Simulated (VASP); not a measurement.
# CeAl3Pd2 (P1) in VASP: single point with PBE

Aim: the single point of CeAl3Pd2 with PBE.

Everything below comes from runs of VASP 6.6.1. Logs are shortened: lines on timing, memory, paths and dates and some standing lists are left out, and cuts for length are marked.

**1. The cell of the first run**

The typed cell holds 6 atoms: a = 4.154 Å, b = 5.318 Å, c = 5.295 Å, α = 120.93°, β = 89.35°, γ = 92.04°.

**2. Single point, PBE**

The input, INCAR:

```
SYSTEM = CeAl3Pd2
PREC = Accurate
ENCUT = 500
EDIFF = 1E-6
ISMEAR = -1
SIGMA = 0.15
LREAL = .FALSE.
LASPH = .TRUE.
NELM = 200
ALGO = Normal
ISIF = 2
LWAVE = .FALSE.
LCHARG = .FALSE.
GGA = PE
NBANDS = 30
GGA_COMPAT = .FALSE.
LMAXMIX = 6
```

The input, KPOINTS:

```
regular mesh
0
G
  3 3 3
  0 0 0
```

The input, POSCAR:

```
CeAl3Pd2
1.0
   -0.0740060000     -0.0158530000      4.1529220000
    5.3174860000     -0.0362340000     -0.0951510000
   -2.6901230000      4.5602880000      0.0299240000
Ce Al Pd
1 3 2
Direct
    0.4143610000      0.3660360000      0.5731260000
    0.9445260000      0.8835180000      0.5718890000
    0.9325310000      0.8794580000      0.0632520000
    0.9292350000      0.3945750000      0.1133180000
    0.4397220000      0.0578960000      0.9188190000
    0.4374520000      0.7225140000      0.2502480000
```

Potentials or basis: VASP PAW PBE potentials, release 64 (Ce, Al, Pd).

Started as:

```bash
$ cat potpaw_PBE.64/Ce/POTCAR potpaw_PBE.64/Al/POTCAR potpaw_PBE.64/Pd/POTCAR > POTCAR
$ mpirun -np 1 vasp_std > vasp.out
```

OUTCAR:

```text
SYSTEM = CeAl3Pd2
   PREC = Accurate
   ENCUT = 500
   EDIFF = 1E-6
   ISMEAR = -1
   LREAL = .FALSE.
   LASPH = .TRUE.
   NELM = 200
   ISIF = 2
   GGA = PE

 ion  position               nearest neighbor table
   1  0.414  0.366  0.573-   6 2.94   5 2.98   5 3.02   6 3.08   6 3.14   5 3.16   2 3.17   4 3.24
                             3 3.25
   2  0.945  0.884  0.572-   4 2.48   6 2.52   6 2.55   5 2.58   3 2.61   5 2.63   3 2.68   4 2.76
                             1 3.17
   3  0.933  0.879  0.063-   5 2.55   6 2.57   5 2.57   2 2.61   4 2.61   6 2.66   2 2.68   4 2.72
                             1 3.25
   4  0.929  0.395  0.113-   2 2.48   5 2.51   6 2.55   6 2.58   3 2.61   5 2.66   3 2.72   2 2.76
                             1 3.24
   5  0.440  0.058  0.919-   4 2.51   3 2.55   3 2.57   2 2.58   2 2.63   4 2.66   1 2.98   1 3.02
                             6 3.03   6 3.04   6 3.08   1 3.16
   6  0.437  0.723  0.250-   2 2.52   4 2.55   2 2.55   3 2.57   4 2.58   3 2.66   1 2.94   5 3.03
                             5 3.04   1 3.08   5 3.08   1 3.14

  LATTYP: Found a triclinic cell.
 ALAT       =     9.7999790346
 B/A-ratio  =     0.4238388253
 C/A-ratio  =     1.4203669307
 COS(alpha) =     0.0006039287
 COS(beta)  =     0.5109446910
 COS(gamma) =     0.8415098299

  Lattice vectors:

 A1 = (   2.5421110000,  -4.5919940000,   8.2759200000)
 A2 = (  -0.0740060000,  -0.0158530000,   4.1529220000)
 A3 = (   2.7528830000, -13.6446300000,   0.0053790000)

Analysis of symmetry for initial positions (statically):
=====================================================================
 Subroutine PRICEL returns:
 Original cell was already a primitive cell.

 Routine SETGRP: Setting up the symmetry group for a
 triclinic supercell.

 Subroutine GETGRP returns: Found  1 space group operations
 (whereof  1 operations were pure point group operations)
 out of a pool of  2 trial point group operations.

The static configuration has the point symmetry C_1 .

Analysis of symmetry for dynamics (positions and initial velocities):
=====================================================================
 Subroutine PRICEL returns:
 Original cell was already a primitive cell.

 Routine SETGRP: Setting up the symmetry group for a
 triclinic supercell.

 Subroutine GETGRP returns: Found  1 space group operations
 (whereof  1 operations were pure point group operations)
 out of a pool of  2 trial point group operations.

The dynamic configuration has the point symmetry C_1 .
[... 97 lines left out ...]
   LREAL  =      F    real-space projection
   EDIFFG = 0.1E-04   stopping-criterion for IOM
   NSW    =      0    number of steps for IOM
   IBRION =     -1    ionic relax: 0-MD 1-quasi-New 2-CG
   NFREE  =      0    steps in history (QN), initial steepest desc. (CG)
   ISIF   =      2    stress and relaxation
   ISYM   =      2    0-nonsym 1-usesym 2-fastsym
   POTIM  = 0.5000    time-step for ionic-motion
   TEBEG  =    0.0;   TEEND  =   0.0 temperature during run
   PSTRESS=    0.0 pullay stress
   NELECT =      41.0000    total number of electrons
   NUPDOWN=      -1.0000    fix difference up-down
   EMIN   =  10.00;   EMAX   =-10.00  energy-range for DOS
   EFERMI =   0.00;   METHOD = LEGACY
   ISMEAR =    -1;   SIGMA  =   0.15  broadening in eV -4-tet -1-fermi 0-gaus
   EFERMI_NEDOS =   21; number of points for ismear=-14 and -15
   IALGO  =     38    algorithm
   IMIX   =      4    mixing-type and parameters
     AMIX     =   0.40;   BMIX     =  1.00
     AMIX_MAG =   1.60;   BMIX_MAG =  1.00
  volume/ion in A,a.u.               =      16.71       112.77
  Fermi-wavevector in a.u.,A,eV,Ry     =   1.215114  2.296232 20.089014  1.476501
  Thomas-Fermi vector in A             =   2.350511
   LORBIT       =      0    0 simple, 1 ext, 2 COOP (PROOUT), +10 PAW based schemes
   GGA     = PE    functional components
   LHFCALC =     F    Hartree Fock is set to
   AEXX    =    0.0000 exact exchange contribution
   IVDW    =     0    specifies the selected vdW correction
   LEPSILON=     F    determine dielectric tensor
   LRPA    =     F    only Hartree local field effects (RPA)
 non-spin polarized calculation
  energy-cutoff  :      500.00
  volume of cell :      100.27
 maximum number of plane-waves:      2561
 NGX is ok and might be reduce to    30
   NGX = 15   NGY = 19   NGZ = 19

 number of electron      41.0000000 magnetization

 Free energy of the ion-electron system (eV)
  ---------------------------------------------------
  ext. energy  EPLUGINS =         0.00000000
  ---------------------------------------------------
  free energy    TOTEN  =       -32.14954393 eV

  energy without entropy =      -31.65605010  energy(sigma->0) =      -31.90279701

 E-fermi :   9.5880     XC(G=0): -11.4971

 val. band max:        9.5790133812   @ k =   0.3333  -0.3333   0.3333
 cond. band min:       9.6188167998   @ k =   0.0000   0.3333   0.3333
 fundamental gap:      0.0398034186
 Fermi energy:         9.5880407101

 k-point     1 :       0.0000    0.0000    0.0000
  band No.  band energies     occupation
      1     -24.7704      2.00000
      2      -7.7279      2.00000
      3      -7.7164      2.00000
      4      -7.4376      2.00000
      5      -0.2210      2.00000
      6       3.4419      2.00000
[... 451 lines left out ...]
     29      11.7047      0.00000
     30      12.4137      0.00000

------------------------ aborting loop because EDIFF is reached ----------------------------------------

  FORCE on cell =-STRESS in cart. coord.  units (eV):
  Direction    XX          YY          ZZ          XY          YZ          ZX
  --------------------------------------------------------------------------------------
  -------------------------------------------------------------------------------------
  Total        7.6807027      8.6383128      7.9035280      0.8905916      0.5082179      1.7919331
  in kB      122.7308501    138.0326136    126.2914010     14.2308678      8.1208741     28.6335101
  external PRESSURE =     129.0182882 kB  Pullay stress =       0.0000000 kB

 VOLUME and BASIS-vectors are now :
 -----------------------------------------------------------------------------
  energy-cutoff  :      500.00
  volume of cell :      100.27
      direct lattice vectors                 reciprocal lattice vectors
    -0.074006000 -0.015853000  4.152922000     0.004316793  0.000965896  0.240874926
     5.317486000 -0.036234000 -0.095151000     0.188885721  0.111399187  0.003791231
    -2.690123000  4.560288000  0.029924000     0.001515808  0.220172882  0.000867481

 POSITION                                       TOTAL-FORCE (eV/Angst)
 -----------------------------------------------------------------------------------
      0.37395      2.59379      1.70313         0.774041      0.541723      0.597464
      3.08974      2.56099      3.85559         0.255494      0.830049     -0.414422
      4.43734      0.24180      3.79094        -0.573616      0.207202     -0.001995
      1.72454      0.48773      3.82489        -0.216880     -0.917796      0.165850
     -2.19642      4.18101      1.84812        -0.114311     -0.351970     -0.253955
      3.13639      1.10809      1.75544        -0.124727     -0.309207     -0.092942
 -----------------------------------------------------------------------------------
    total drift:                                0.000000      0.000185     -0.000072

  FREE ENERGIE OF THE ION-ELECTRON SYSTEM (eV)
  ---------------------------------------------------
  free  energy   TOTEN  =       -32.1495439283 eV

  energy  without entropy=      -31.6560501016  energy(sigma->0) =      -31.90279701
```

stdout:

```text
POSCAR found type information on POSCAR CeAlPd
 POSCAR found :  3 types and       6 ions
 scaLAPACK will be used
 LDA part: xc-table for (Slater+PW92), standard interpolation
 POSCAR, INCAR and KPOINTS ok, starting setup
 FFT: planning ... GRIDC
 FFT: planning ... GRID_SOFT
 FFT: planning ... GRID
 WAVECAR not read
 entering main loop
```

Wall time 1.8 min (1 thread of Intel Xeon (Emerald Rapids), shared host); peak memory 0.24 GiB.

Results:

```
Free energy            : -32.1495 eV
Pressure               : 12.9 GPa
Largest force          : 1.118 eV/Å
Band gap on the k mesh : zero (an odd number of electrons rules out a gap without spin polarisation)
```

Forces on the atoms (eV/Å):
```
Ce   0.774  0.542  0.597
Al   0.255  0.830 -0.414
Al  -0.574  0.207 -0.002
Al  -0.217 -0.918  0.166
Pd  -0.114 -0.352 -0.254
Pd  -0.125 -0.309 -0.093
```

Caveat: the k points lie up to 0.50 Å⁻¹ apart, too coarse for converged energies and pressures of a metal; spin-orbit coupling is left out, which moves the levels of the heavy elements; semilocal functionals describe open f shells poorly, which spoils levels, moments and volumes; forces of over 1 eV/Å act on the atoms, so gaps and moduli don't describe the material at rest. Spin polarisation is off, so any magnetic state and its effect on volume and gap are missing.

The gap in the log of VASP goes by the Fermi energy; the results here count the filled bands.